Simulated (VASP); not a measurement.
A convergence study with VASP on MnSb (NiAs type): one setting is varied, all else stays as given below, so the limit is that of these other settings.

```
CELL_PARAMETERS angstrom
      2.06500    -3.57668     0.00000
      2.06500     3.57668     0.00000
      0.00000     0.00000     5.79000
ATOMIC_POSITIONS crystal
  Mn 0.00000 0.00000 0.50000
  Mn 0.00000 0.00000 0.00000
  Sb 0.33333 0.66667 0.25000
  Sb 0.66667 0.33333 0.75000
```
Starting moments (μB, in the order of the record's atoms Mn Mn Sb Sb): 3.6 3.6 0.0 0.0.

These are PBE GGA, VASP's PBE PAW potentials (set 64) (plane waves; VASP 6.6.1) values and carry that method's errors. The tightest run used: 550 eV cut-off, 18×18×11 Γ-centred mesh, first-order Methfessel-Paxton smearing of 0.10 eV, potentials Mn_pv Sb.

The moments were started parallel, and other spin orders were not tried in this run.

Problem. The settings run are 1×1×1 mesh; 2×2×1 mesh; 3×3×2 mesh; 4×4×2 mesh; 5×5×3 mesh; 6×6×4 mesh; 7×7×4 mesh; 8×8×5 mesh; 9×9×5 mesh; 10×10×6 mesh; 11×11×7 mesh; 12×12×7 mesh; 13×13×8 mesh; 14×14×8 mesh; 15×15×9 mesh; 16×16×10 mesh; 17×17×10 mesh; 18×18×11 mesh. From which on does the energy per atom stay within 0.01 eV/atom of the tightest run?

Solution. From 5×5×3 mesh on: it is off by 0.0013 there and by no more than 0.01 in any finer run, while 4×4×2 mesh is off by 0.0266.
```
setting        E (eV/atom)  pressure (GPa)  moment (μB)  irreducible k-points  difference judged (eV/atom)
-------------  -----------  --------------  -----------  --------------------  ---------------------------
1×1×1 mesh         -4.3286           -9.81        4.000                     1                       2.2527
2×2×1 mesh         -6.7097           -5.69        6.500                     2                       0.1284
3×3×2 mesh         -6.5320           -4.02        6.231                     6                       0.0493
4×4×2 mesh         -6.5547           -4.85        6.154                     8                       0.0266
5×5×3 mesh         -6.5799           -2.72        6.730                    10                       0.0013
6×6×4 mesh         -6.5838           -2.58        6.697                    21                       0.0025
7×7×4 mesh         -6.5838           -3.18        6.580                    24                       0.0025
8×8×5 mesh         -6.5795           -2.66        6.705                    30                       0.0018
9×9×5 mesh         -6.5787           -2.48        6.752                    36                       0.0026
10×10×6 mesh       -6.5829           -2.78        6.682                    56                       0.0017
11×11×7 mesh       -6.5808           -2.68        6.701                    64                       0.0005
12×12×7 mesh       -6.5807           -2.73        6.696                    76                       0.0006
13×13×8 mesh       -6.5809           -2.74        6.678                   105                       0.0004
14×14×8 mesh       -6.5813           -2.78        6.667                   120                       0.0000
15×15×9 mesh       -6.5813           -2.70        6.696                   135                       0.0001
16×16×10 mesh      -6.5810           -2.75        6.674                   180                       0.0002
17×17×10 mesh      -6.5809           -2.79        6.667                   198                       0.0003
18×18×11 mesh      -6.5813           -2.75        6.678                   222                       0.0000
```

Left out are rungs that failed or repeat a setting and relaxations that didn't move; long series are thinned to 24 rows.

The compound is MnSb in the NiAs type structure. The cell was not relaxed at this level.
